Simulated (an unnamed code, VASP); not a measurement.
**Cross-check of Ag2Au (Ag-Au-Ag stack, (111) layers) between VASP and the unnamed code**

One calculation is typed for both programs; each brings its own data sets. How far apart do they land? The structure shown is the start of the unnamed-code relaxation below; VASP solves that cell, so the two are compared at the walk's first step.

Calculated with the unnamed code; plane waves, with VASP 6.6.1 beside it; PBE.

### Step 1. The structure

The cell holds 3 atoms: 2 Ag and 1 Au. Its edges and angles: a = 2.850 Å, b = 2.850 Å, c = 33.222 Å, α = 90.0°, β = 90.0°, γ = 120.0°. It derives from Ag2Au. Vacuum lies along c.

### Step 2. The unnamed code: relaxation, PBE

The unnamed code runs on its PAW soft_1 files.

The two programs are compared at the cell with which this relaxation starts, whose forces are those of its first step.

Input file input.yaml:

```yaml
crystal:
  lattice:
    - [2.8506418177, 0.0, 0.0]
    - [-1.4253209089, 2.4687282312, 0.0]
    - [0.0, 0.0, 33.22235726]
  atoms:
    - { symbol: Ag, position: [0.0, 0.0, 0.1601576576] }
    - { symbol: Au, position: [0.3333333333, 0.6666666667, 0.2364549252] }
    - { symbol: Ag, position: [0.6666666667, 0.3333333333, 0.3127521928] }
  periodic: [true, true, false]
kpoints:
  mp_grid: { grid: [12, 12, 1] }
hamiltonian:
  xc: pbe
  pseudopotentials: { kind: paw, paw: { folder: soft_1 } }
scf:
  occupations: { method: methfessel_paxton, width: 0.2 }
output:
  forces: true
  stress: true
  eigenvalues: true
  write_density: true
  write_potential: true
  elf: true
  volumetric_format: npy
relax:
  adjacent_minimum: "off"
  f_tol: 0.001
  max_steps: 60
  cell: { stress_2d_tol: 0.002 }
```

Command:

```
> dft run input.yaml --threads 4 --pin off --max-ram 12288MiB --backend cpu --events-out ev --progress --plain --runs-dir out
```

Numbers of over 12 decimals in the logs are rounded to 6 here.

Log:

```text
Engine: dft, x86_64-unknown-linux-gnu
Pseudopotentials: kind: paw
Pseudopotential: Ag, paw, valence charge 19, recommended cutoff 420 eV (normal), soft_1/Ag.paw
Pseudopotential: Au, paw, valence charge 19, recommended cutoff 420 eV (normal), soft_1/Au.paw
Functional definition: PBE
  parameter kappa = 0.804
  parameter beta = 0.066725
  exchange = pbe_x(kappa = kappa, mu = beta*pi^2/3)
  correlation = pbe_c(beta = beta)
Crystal: 3 atoms, lattice volume = 233.801 Å³
Basis set: ecut = 420 eV, 4587 PW (Γ), exchange–correlation on 40×40×450 points (8 copies of the dense FFT grid, shifted against one another)
Bands: 35, of which v1, the nominal top of the filled ones, is band 29 counted from 1 (28 counted from 0)
Symmetry: 12 space group operations
Space group: P-3m1 (ITA 164), of the structure as read, at distance tolerance 6.2e-5 Å
k-points: 19 of 144
Non-local potential: Ag, projectors of the file, l = 0: 3, l = 1: 2, l = 2: 2, l = 3: 1
Non-local potential: Au, projectors of the file, l = 0: 3, l = 1: 2, l = 2: 2, l = 3: 1
PAW form: soft (Blöchl's): semilocal exchange-correlation on the pseudo side does not see the compensation charge
PAW one-centre angular grid: Ag, 590 points (default); XC on 64 Gauss nodes
PAW one-centre angular grid: Au, 590 points (default); XC on 64 Gauss nodes
Initial density: superposition of atomic densities (neutral atoms: chi_scale 0, normalization atom)
Initial wavefunctions: pseudopotential atomic-orbital guess
Functional: x = pbe(κ = 0.804, μ = 0.219515), c = pbe(β = 0.066725)
SCF iter   1: F=—  HF=-28332.392828 eV  |F-HF|=—  |Δ(HF+E_count)|=         —  Δρ=2.95e-2  dr2=2.52e0  ethr=3.10e-3  ⟨swp⟩=14.2  Hψ=4706  notcnv=0
preconditioner: auto → LDOS  [insulator: Δε(μ)=0.241 eV  Ē_g=8.697 eV  σ=0.200 eV  W_gap=0.70  n_scr=22 (ndim 8)  ℏωp=14.0 eV  f_vac=0.731  D(μ)=0.27/eV (n_scr^D=4)  ε∞_Penn≈3.6  β→1.0]
SCF iter   2: F=—  HF=-28334.578272 eV  |F-HF|=—  |Δ(HF+E_count)|=    2.19e0  S|Δr|=    0.00e0  Δρ=5.28e-2  dr2=1.20e1  ethr=3.10e-3  ⟨swp⟩=5.2  Hψ=2149  notcnv=0  defer=23  recentre
SCF iter   3: F=—  HF=-28331.765804 eV  |F-HF|=—  |Δ(HF+E_count)|=    2.81e0  S|Δr|=    0.00e0  Δρ=4.76e-3  dr2=6.43e-2  ethr=3.10e-3  ⟨swp⟩=3.8  Hψ=1856  notcnv=0  defer=29
SCF iter   4: F=—  HF=-28331.757963 eV  |F-HF|=—  |Δ(HF+E_count)|=   7.84e-3  S|Δr|=    0.00e0  Δρ=1.45e-3  dr2=7.03e-3  ethr=1.13e-4  ⟨swp⟩=3.5  Hψ=1541  notcnv=0  defer=26
SCF iter   5: F=—  HF=-28331.757135 eV  |F-HF|=—  |Δ(HF+E_count)|=   8.28e-4  S|Δr|=    0.00e0  Δρ=5.97e-4  dr2=2.73e-3  ethr=1.23e-5  ⟨swp⟩=2.9  Hψ=1237  notcnv=0  defer=26
SCF iter   6: F=—  HF=-28331.756789 eV  |F-HF|=—  |Δ(HF+E_count)|=   3.46e-4  S|Δr|=    0.00e0  Δρ=1.55e-4  dr2=4.15e-5  ethr=4.79e-6  ⟨swp⟩=2.7  Hψ=1108  notcnv=0  defer=26
SCF iter   7: F=—  HF=-28331.756782 eV  |F-HF|=—  |Δ(HF+E_count)|=   7.69e-6  S|Δr|=    0.00e0  Δρ=6.65e-5  dr2=8.61e-6  ethr=7.28e-8  ⟨swp⟩=3.7  Hψ=1655  notcnv=0  defer=24
SCF iter   8: F=—  HF=-28331.756779 eV  |F-HF|=—  |Δ(HF+E_count)|=   2.47e-6  S|Δr|=    0.00e0  Δρ=1.80e-5  dr2=4.90e-7  ethr=1.51e-8  ⟨swp⟩=3.1  Hψ=1305  notcnv=0  defer=24
iter 9 did not close the SCF: its close was put off until two iterations running show no level that it waits for move by more than its bar (scf_convergence_deferred on its scf_iter line)
SCF iter   9: F=-28331.756779 eV  HF=-28331.756779 eV  |F-HF|=7.17e-9  |Δ(HF+E_count)|=   1.09e-7  S|Δr|=    0.00e0  Δρ=3.78e-6  dr2=4.99e-8  ethr=1.75e-10  ⟨swp⟩=28.9  Hψ=8085  notcnv=0
iter 10 did not close the SCF: its close was put off until two iterations running show no level that it waits for move by more than its bar (scf_convergence_deferred on its scf_iter line)
SCF iter  10: F=-28331.756779 eV  HF=-28331.756779 eV  |F-HF|=4.55e-9  |Δ(HF+E_count)|=   2.32e-8  S|Δr|=    0.00e0  Δρ=6.51e-7  dr2=7.58e-10  ethr=8.76e-11  ⟨swp⟩=13.4  Hψ=5708  notcnv=0
SCF iter  11: F=-28331.756779 eV  HF=-28331.756779 eV  |F-HF|=2.51e-10  |Δ(HF+E_count)|=   4.48e-9  S|Δr|=    0.00e0  Δρ=9.02e-8  dr2=2.06e-11  ethr=1.33e-12  ⟨swp⟩=11.2  Hψ=4976  notcnv=0
SCF 1 converged in 11 iterations: F = -28331.756779 eV  dr2 = 2.06e-11
  greatest PAW one-centre occupation: 1.001 electrons in one spin orbital (limit 2), on the Ag atom at site 2 (counted from 0), in its partial waves of l = 0
relax step   1: F+E_penalty+E_count = -28331.75677931 eV  Δ(F+E_penalty+E_count) = +0.000e0 eV  max|allowed force component| = 2.159e-3 eV/Å  Δτ_max = 0.0000 Å  P = -0.012 N/m  Ω = 233.801 Å³  fix = [c, alpha, beta]  reactions: c -0.000 N/m  (11 SCF iters, dr2 threshold 1.00e-7 eV, accepted)
[...]
relax step   3: F+E_penalty+E_count = -28331.75679219 eV  Δ(F+E_penalty+E_count) = -7.474e-6 eV  max|allowed force component| = 1.840e-4 eV/Å  Δτ_max = 0.0009 Å  P = +0.010 N/m  Ω = 233.713 Å³  energy of the carried Pulay correction = +9.507e-6 eV  fix = [c, alpha, beta]  reactions: c +0.000 N/m  (8 SCF iters, dr2 threshold 5.82e-10 eV, accepted)
[...]
relax step   4: F+E_penalty+E_count = -28331.75679000 eV  Δ(F+E_penalty+E_count) = +2.194e-6 eV  max|allowed force component| = 2.255e-6 eV/Å  Δτ_max = 0.0000 Å  P = +0.000 N/m  Ω = 233.735 Å³  energy of the carried Pulay correction = +7.120e-6 eV  fix = [c, alpha, beta]  reactions: c +0.000 N/m  (5 SCF iters, dr2 threshold 1.01e-10 eV, accepted)
[...]
relax step   5: F+E_penalty+E_count = -28331.75678031 eV  Δ(F+E_penalty+E_count) = +9.690e-6 eV  max|allowed force component| = 2.249e-6 eV/Å  Δτ_max = 0.0000 Å  P = +0.000 N/m  Ω = 233.735 Å³  fix = [c, alpha, beta]  reactions: c +0.000 N/m  stress off target by 1.33e-4 N/m on what of the cell is left free  SCF on the basis re-selected at this cell (its energy is not comparable with the rows above)  (9 SCF iters)
basis re-selected at this cell: Δ(F+E_penalty+E_count) = +9.690e-6 eV, ΔP = +0.000 N/m vs the last step (what re-selecting the basis moved, of the pressure what is left beyond the Pulay correction that the steps carried, after the strain that the cell walked since its last selection, with what the two solves' SCF thresholds leave and, on support functions, any second-order correction that the steps lacked; it is no m [...]
SCF converged after 9 iterations
Stability not checked: this state was not tested for a lower state beside it, because cold or Methfessel-Paxton smearing, or corrected tetrahedra, fill the levels in a way that the test cannot read (fill_not_monotonic; see scf.lower_state_search)
Free energy (F): -28331.756780 eV
Harris-Foulkes:  -28331.756780 eV  (|F-HF|=1.02e-10)
Internal energy: -28331.761055 eV  (E = F + TS)
E sigma→0 (E₀):  -28331.757849 eV
Entropy (-TS):   0.004275 eV (1.425 meV/atom)
Fermi energy:    -4.770570 eV
--- Per-component energies (eV) ---
  E_band       = -1984.596858
  E_kinetic    = 1512.977048
  E_local      = -251811.132815  (includes V_loc(G=0)·N_el)
  E_nonlocal   = 161.969626
  E_hartree    = 125106.294173
  E_xc         = -531.800404
  E_vxc        = -661.784030  (∫ρ·V_xc dr)
  E_paw        = -17643.850021  (= ΣΔE_a)
  E_vpaw       = -1399.217398  (= ΣTr[D̂ρ^β])
  E_aug_tail   = 0.002367  (compensation charges beyond the density's cutoff)
  E_ewald      = 114873.778971
  E_smearing   = 0.004275  (= −TS)
  E_closure    = 0.000000  (closes the sum)
  Σ components = -28331.756780   (vs F -28331.756780, Δ=0.00e0)
--- Forces (eV/Å), atoms counted from 1 ---
  atom   1  Ag     0.00000000     0.00000000     0.00000225
  atom   2  Au    -0.00000000    -0.00000000     0.00000000
  atom   3  Ag    -0.00000000    -0.00000000    -0.00000225
  max |Σ_I F_I| component: 6.94e-18 eV/Å
--- 2D stress c σ (N/m, compression-positive) ---
        0.000133      -0.000000      -0.000000
        0.000000       0.000133       0.000000
       -0.000000       0.000000       0.000000
  P = ½ c Tr σ = 0.0001 N/m
--- Band table (eV; the first three rows and the last of 19) ---
  k-point 0: bands = [... 25 lower, -7.9071, -7.9071, -7.4062, -7.4062, -6.3784, -4.6355, -0.6922 (-0.6945°), -0.1592 (-0.1912°), ... 2 higher]
  k-point 1: bands = [... 25 lower, -8.0457, -7.9140, -7.4422, -7.4092, -6.1591, -4.2062, -0.5527 (-0.5546°), 0.0171 (-0.0156°), ... 2 higher]
  k-point 2: bands = [... 25 lower, -8.1829, -7.9418, -7.4225, -7.3128, -5.6516, -3.1908, -0.1290 (-0.1303°), 0.5451 (0.5104°), ... 2 higher]
  k-point 18: bands = [... 25 lower, -7.7813, -7.4272, -1.9097, -0.4524, -0.4524, 0.1562, 1.2026, 1.2026, ... 2 higher]
  ° read free of the cell's end (the report's vacuum.weakly_bound_levels)
--- Relaxed structure (4 steps of the walk, 4 accepted, 1 SCFs on fresh bases) ---
  F+E_penalty+E_count = -28331.75678031 eV   max|allowed force component| = 2.249e-6 eV/Å   (the final SCF, on the basis selected at the relaxed cell)
  cell:  # Å, volume = 233.7349 Å³
    - [2.850239, 2.8863457943558388e-11, 0]
    - [-1.425119, 2.468379, 0]
    - [0, 0, 33.22235726]
  atoms:
    - { symbol: Ag, position: [0, 0, 0.160119] }
    - { symbol: Au, position: [0.333333, 0.666667, 0.2364549252] }
    - { symbol: Ag, position: [0.666667, 0.333333, 0.312791] }
```

Elapsed: 17 s, on 4 threads of Intel Xeon Platinum 8375C at 2.90GHz (Ice Lake), shared host; peak memory 0.88 GiB.

In the SCF lines HF is the Harris–Foulkes energy and dr2 the Hartree energy of the density residual, in eV; the loop may stop once dr2 is under the threshold and the program's other checks hold. Hψ counts applications of the Hamiltonian.

(Continued in part 2 of 2.)

[Lines on the potential files, build, host, timing and source positions are cut from VASP's logs without a mark.]

[Logs are printed without paths, hosts, clocks, repeated set-up lines and the standing remarks that a program may print on its own settings, such as how far it seeks lower states.]

[Hosts, paths, dates, database ids (printed as entryN), source tags and the programs' standing remarks are cut or masked in the printed files.]

[VASP runs that did not converge can be left out without a line of their own.]
